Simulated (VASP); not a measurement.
Input:

```
Zr2Si
1.0
   -3.30839     3.30839     2.65415
    3.30839    -3.30839     2.65415
    3.30839     3.30839    -2.65415
Zr Si
4 2
Direct
  0.15790   0.65790   0.81580
  0.84210   0.34210   0.18420
  0.65790   0.84210   0.50000
  0.34210   0.15790   0.50000
  0.75000   0.75000   0.00000
  0.25000   0.25000   0.00000
```

Computed with r2SCAN meta-GGA, VASP's PBE PAW potentials (set 64) (plane waves; VASP). Numerical set-up: 400 eV cut-off, 8×8×8 Γ-centred mesh, tetrahedra with Blöchl corrections, potentials Zr_sv Si.

For a metal the tetrahedron method with Blöchl corrections gives inexact stress and forces.

Q: Give the force on each atom (eV/Å).

A: 
```tsv
atom	Fx	Fy	Fz
Zr1	-0.061	-0.061	0.000
Zr2	0.061	0.061	0.000
Zr3	0.061	-0.061	0.000
Zr4	-0.061	0.061	0.000
Si5	0.000	0.000	0.000
Si6	0.000	0.000	0.000
```

Q: Give the stress tensor in GPa (positive for a compressed cell).

A: 
```
 0.41   0.00   0.00
 0.00   0.41   0.00
 0.00   0.00  -0.75
```
The pressure is its mean diagonal, 0.03 GPa.

The structure comes from a computed database's Zr2Si entry (I4/mcm); how it stands against other phases isn't given here. It was relaxed first.
